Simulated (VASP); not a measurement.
```yaml
crystal:
  lattice:
    - [3.94635, 0.00000, 0.00000]
    - [-1.97318, 3.41764, 0.00000]
    - [0.00000, 0.00000, 7.74206]
  atoms:
    - { symbol: Ce, position: [0.66667, 0.33333, 0.75000] }
    - { symbol: Ce, position: [0.33333, 0.66667, 0.25000] }
    - { symbol: H, position: [0.66667, 0.33333, 0.25000] }
    - { symbol: H, position: [0.33333, 0.66667, 0.75000] }
    - { symbol: Se, position: [0.00000, 0.00000, 0.00000] }
    - { symbol: Se, position: [0.00000, 0.00000, 0.50000] }
```

Computed with PBEsol GGA, VASP's PBE PAW potentials (set 64) (plane waves; VASP). Numerical set-up: 400 eV cut-off, 10×10×5 Γ-centred mesh, tetrahedra with Blöchl corrections, potentials Ce H Se.

The run has a spin-polarised start. Other spin orders were not tried in this run.

**Question.** Predict the cell moment, energy per atom (σ→0), band gap (on the k-mesh) with the smallest direct gap where there is one.

**Answer.** 
```yaml
band gap (on the k-mesh): none (metal, semimetal or under 0.01 eV)
cell_moment: 1.95 μB
energy per atom (σ→0): -5.942 eV/atom
```

**Question.** Give the moment on each site (PAW-sphere projection).

**Answer.** 
| site | moment (μB) |
|---|---|
| Ce1 | 0.87 |
| Ce2 | 0.87 |
| H3 | -0.01 |
| H4 | -0.01 |
| Se5 | -0.02 |
| Se6 | -0.02 |

No Hubbard U was applied. Semi-local functionals such as PBEsol tend to delocalise Ce's 4f electron and can make a 4f insulator metallic, so the missing gap isn't evidence that the real compound is a metal. Of the total energy, only differences to runs with the same potentials and settings are physical.

The structure comes from a computed database's CeHSe entry (P6_3/mmc); how it stands against other phases isn't given here. It was relaxed first, which changed the volume by -8 %.
